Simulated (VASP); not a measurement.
# VF2 (P2/m) in VASP: single point with r2SCAN

Aim: the single point of VF2 with r2SCAN.

Everything below comes from runs of VASP 6.6.1. Logs are shortened: lines on timing, memory, paths and dates and some standing lists are left out, and cuts for length are marked.

## (1) The cell of the first run

Symmetry: P2/m, No. 10, monoclinic system. The conventional cell has a = 4.778 Å, b = 3.074 Å, c = 4.896 Å, α = 90.00°, β = 91.79°, γ = 90.00°. V (site symmetry 2/m) has 6 F at 1.92 to 2.18 Å within 2.5 Å. Within 2.6 Å of V (site symmetry 2/m) lie 6 F at 1.93 to 2.11 Å. Within 2.6 Å of F (site symmetry m) lie 3 V at 1.93 to 2.18 Å. F (site symmetry m) has 3 V at 1.92 to 2.11 Å within 2.5 Å.

## (2) Single point, r2SCAN

The input, POSCAR:

```
VF2
1.0
    4.7780913300      0.0000000000      0.0000000000
    0.0000000000      3.0740537900      0.0000000000
   -0.1529282500      0.0000000000      4.8934072300
V F
2 4
Direct
    0.0000000000      0.0000000000      0.0000000000
    0.5000000000      0.5000000000      0.5000000000
    0.7610000000      0.5000000000      0.2060000000
    0.2390000000      0.5000000000      0.7940000000
    0.7260000000      0.0000000000      0.7040000000
    0.2740000000      0.0000000000      0.2960000000
```

The input, INCAR.step1:

```
  ALGO = Normal
  EDIFF = 1E-4
  ENCUT = 520
  GGA = PE
  ISMEAR = 1
  LASPH = T
  LCHARG = F
  LREAL = F
  LWAVE = T
  NBANDS = 36
  NELM = 100
  PREC = Accurate
  SIGMA = 0.0114
```

The input, INCAR.step2:

```
  ALGO = Normal
  EDIFF = 1E-6
  ENCUT = 520
  ISIF = 2
  ISMEAR = 1
  ISTART = 1
  LASPH = T
  LCHARG = F
  LMIXTAU = T
  LREAL = F
  LWAVE = F
  METAGGA = R2SCAN
  NBANDS = 36
  NELM = 100
  PREC = Accurate
  SIGMA = 0.0114
```

The input, KPOINTS:

```
k-points
0
Gamma
  6 8 5
```

Potentials or basis: VASP PAW PBE potentials, release 64 (V_sv, F).

Run with:

```sh
$ cat potpaw_PBE.64/V_sv/POTCAR potpaw_PBE.64/F/POTCAR > POTCAR
$ cp INCAR.step1 INCAR
$ mpirun -np 1 vasp_std > vasp.out
$ cp INCAR.step2 INCAR
$ mpirun -np 1 vasp_std > vasp.out
```

OUTCAR:

```text
EDIFF = 1E-6
   ENCUT = 520
   ISIF = 2
   ISMEAR = 1
   ISTART = 1
   LASPH = T
   LREAL = F
   METAGGA = R2SCAN
   NELM = 100
   PREC = Accurate

 ion  position               nearest neighbor table
   1  0.000  0.000  0.000-   5 1.92   6 1.92   3 2.18   4 2.18   3 2.18   4 2.18
   2  0.500  0.500  0.500-   3 1.93   4 1.93   5 2.11   6 2.11   5 2.11   6 2.11
   3  0.761  0.500  0.206-   2 1.93   1 2.18   1 2.18
   4  0.239  0.500  0.794-   2 1.93   1 2.18   1 2.18
   5  0.726  0.000  0.704-   1 1.92   2 2.11   2 2.11
   6  0.274  0.000  0.296-   1 1.92   2 2.11   2 2.11

  LATTYP: Found a simple monoclinic cell.
 ALAT       =     4.7780913300
 B/A-ratio  =     0.6433643850
 C/A-ratio  =     1.0246343064
 COS(beta)  =    -0.0312366448

  Lattice vectors:

 A1 = (   4.7780913300,   0.0000000000,   0.0000000000)
 A2 = (   0.0000000000,   3.0740537900,   0.0000000000)
 A3 = (  -0.1529282500,   0.0000000000,   4.8934072300)

Analysis of symmetry for initial positions (statically):
=====================================================================
 Subroutine PRICEL returns:
 Original cell was already a primitive cell.

 Routine SETGRP: Setting up the symmetry group for a
 simple monoclinic supercell.

 Subroutine GETGRP returns: Found  4 space group operations
 (whereof  4 operations were pure point group operations)
 out of a pool of  4 trial point group operations.

The static configuration has the point symmetry C_2h.

Analysis of symmetry for dynamics (positions and initial velocities):
=====================================================================
 Subroutine PRICEL returns:
 Original cell was already a primitive cell.

 Routine SETGRP: Setting up the symmetry group for a
 simple monoclinic supercell.

 Subroutine GETGRP returns: Found  4 space group operations
 (whereof  4 operations were pure point group operations)
 out of a pool of  4 trial point group operations.

The dynamic configuration has the point symmetry C_2h.

 Subroutine INISYM returns: Found  4 space group operations
 (whereof  4 operations are pure point group operations),
 and found     1 'primitive' translations

----------------------------------------------------------------------------------------

                                     Primitive cell

  volume of cell :      71.8749
[... 91 lines left out ...]
   ISPIN  =      1    spin polarized calculation?
   LNONCOLLINEAR =      F non collinear calculations
   LSORBIT =      F    spin-orbit coupling
   LASPH  =      T    aspherical Exc in radial PAW
   ENCUT  =  520.0 eV  38.22 Ry    6.18 a.u.   8.88  5.72  9.10*2*pi/ulx,y,z
   NELM   =    100;   NELMIN=  2; NELMDL=  0     # of ELM steps
   EDIFF  = 0.1E-05   stopping-criterion for ELM
   LREAL  =      F    real-space projection
   EDIFFG = 0.1E-04   stopping-criterion for IOM
   NSW    =      0    number of steps for IOM
   IBRION =     -1    ionic relax: 0-MD 1-quasi-New 2-CG
   NFREE  =      0    steps in history (QN), initial steepest desc. (CG)
   ISIF   =      2    stress and relaxation
   ISYM   =      2    0-nonsym 1-usesym 2-fastsym
   POTIM  = 0.5000    time-step for ionic-motion
   TEBEG  =    0.0;   TEEND  =   0.0 temperature during run
   PSTRESS=    0.0 pullay stress
   NELECT =      54.0000    total number of electrons
   NUPDOWN=      -1.0000    fix difference up-down
   EMIN   =  10.00;   EMAX   =-10.00  energy-range for DOS
   EFERMI =   0.00;   METHOD = LEGACY
   ISMEAR =     1;   SIGMA  =   0.01  broadening in eV -4-tet -1-fermi 0-gaus
   EFERMI_NEDOS =   21; number of points for ismear=-14 and -15
   IALGO  =     38    algorithm
   IMIX   =      4    mixing-type and parameters
     AMIX     =   0.40;   BMIX     =  1.00
     AMIX_MAG =   1.60;   BMIX_MAG =  1.00
  volume/ion in A,a.u.               =      11.98        80.84
  Fermi-wavevector in a.u.,A,eV,Ry     =   1.488265  2.812413 30.135997  2.214933
  Thomas-Fermi vector in A             =   2.601322
   LORBIT       =      0    0 simple, 1 ext, 2 COOP (PROOUT), +10 PAW based schemes
   METAGGA = R2SCAN    functional components
   LHFCALC =     F    Hartree Fock is set to
   AEXX    =    0.0000 exact exchange contribution
   IVDW    =     0    specifies the selected vdW correction
   LEPSILON=     F    determine dielectric tensor
   LRPA    =     F    only Hartree local field effects (RPA)
 non-spin polarized calculation
 Methfessel and Paxton  Order N= 1 SIGMA  =   0.01
  energy-cutoff  :      520.00
  volume of cell :       71.87
 maximum number of plane-waves:      1954
   NGX = 17   NGY = 11   NGZ = 19

 number of electron      54.0000010 magnetization

 Free energy of the ion-electron system (eV)
  ---------------------------------------------------
  ext. energy  EPLUGINS =         0.00000000
  ---------------------------------------------------
  free energy    TOTEN  =       -53.95109887 eV

  energy without entropy =      -53.95077712  energy(sigma->0) =      -53.95099162

 E-fermi :   6.3999     XC(G=0): -11.0627

 val. band max:        6.3997553291   @ k =  -0.1667   0.2500   0.2000
 cond. band min:       6.3998822840   @ k =   0.5000   0.1250   0.2000
 fundamental gap:      0.0001269549
 Fermi energy:         6.3998623542

 k-point     1 :       0.0000    0.0000    0.0000
  band No.  band energies     occupation
      1     -61.2484      2.00000
      2     -61.1991      2.00000
      3     -34.2914      2.00000
      4     -34.2599      2.00000
      5     -34.0732      2.00000
      6     -34.0476      2.00000
[... 925 lines left out ...]
     35      10.3365      0.00000
     36      10.5091      0.00000

 [... further k-points ...]
[... 5 lines left out ...]
  --------------------------------------------------------------------------------------
  -------------------------------------------------------------------------------------
  Total        1.8800058     -9.2142970      2.8508109      0.0000000      0.0000000      1.1797745
  in kB       41.9075727   -205.3976731     63.5479754      0.0000000      0.0000000     26.2985804
  external PRESSURE =     -33.3140417 kB  Pullay stress =       0.0000000 kB

 VOLUME and BASIS-vectors are now :
 -----------------------------------------------------------------------------
  energy-cutoff  :      520.00
  volume of cell :       71.87
      direct lattice vectors                 reciprocal lattice vectors
     4.778091330  0.000000000  0.000000000     0.209288591  0.000000000  0.006540665
     0.000000000  3.074053790  0.000000000     0.000000000  0.325303351  0.000000000
    -0.152928250  0.000000000  4.893407230     0.000000000  0.000000000  0.204356587

 POSITION                                       TOTAL-FORCE (eV/Angst)
 -----------------------------------------------------------------------------------
      0.00000      0.00000      0.00000        -0.000000      0.000000      0.000000
      2.31258      1.53703      2.44670        -0.000000      0.000000      0.000000
      3.60462      1.53703      1.00804         0.902002     -0.000000     -0.737733
      1.02054      1.53703      3.88537        -0.902002      0.000000      0.737733
      3.36123      0.00000      3.44496        -0.610078      0.000000     -0.763454
      1.26393      0.00000      1.44845         0.610078     -0.000000      0.763454
 -----------------------------------------------------------------------------------
    total drift:                                0.000000      0.000000     -0.000000

  FREE ENERGIE OF THE ION-ELECTRON SYSTEM (eV)
  ---------------------------------------------------
  free  energy   TOTEN  =       -53.9510988699 eV

  energy  without entropy=      -53.9507771198  energy(sigma->0) =      -53.95099162
```

OSZICAR.step1:

```text
N       E                     dE             d eps       ncg     rms          rms(c)
DAV:   1     0.702507529141E+03    0.70251E+03   -0.30971E+04  5792   0.162E+03
DAV:   2     0.147671083169E+02   -0.68774E+03   -0.66164E+03  6324   0.498E+02
DAV:   3    -0.401681840820E+02   -0.54935E+02   -0.54052E+02  6284   0.151E+02
[... 10 lines left out ...]
DAV:  14    -0.370096457327E+02    0.71900E-02   -0.71996E-02  6272   0.752E-01    0.754E-01
DAV:  15    -0.370092561981E+02    0.38953E-03   -0.64872E-03  5848   0.436E-01    0.274E-01
DAV:  16    -0.370100491166E+02   -0.79292E-03   -0.93349E-03  5888   0.270E-01    0.797E-01
DAV:  17    -0.370090730031E+02    0.97611E-03   -0.28897E-03  4076   0.178E-01    0.274E-01
DAV:  18    -0.370090953148E+02   -0.22312E-04   -0.28367E-03  3992   0.124E-01    0.250E-01
DAV:  19    -0.370090427184E+02    0.52596E-04   -0.10724E-04  3216   0.758E-02
   1 F= -.37009043E+02 E0= -.37008964E+02  d E =-.235718E-03
```

Wall time 22 min (1 thread of Intel Xeon Platinum 8488C (Sapphire Rapids), shared host); peak memory 0.3 GiB.

What came out:

* Free energy: -53.9511 eV
* Pressure: -3.3 GPa
* Largest force: 1.165 eV/Å
* Band gap on the k mesh: zero (band 27 reaches 6.55 eV, above the bottom of band 28 at 6.19 eV)

Forces on the atoms (eV/Å):
```
V    0.000  0.000  0.000
V    0.000  0.000  0.000
F    0.902  0.000 -0.738
F   -0.902  0.000  0.738
F   -0.610  0.000 -0.763
F    0.610  0.000  0.763
```

Caveat: the PAW data sets were made with another functional, which shifts forces and pressure a little; the run has no spin polarisation; semilocal functionals often make such compounds metallic where correlation or magnetic order opens a gap, which also shifts bond lengths. With open d or f shells a metallic result of r2SCAN can be an artefact of self-interaction; +U or a hybrid may open a gap.
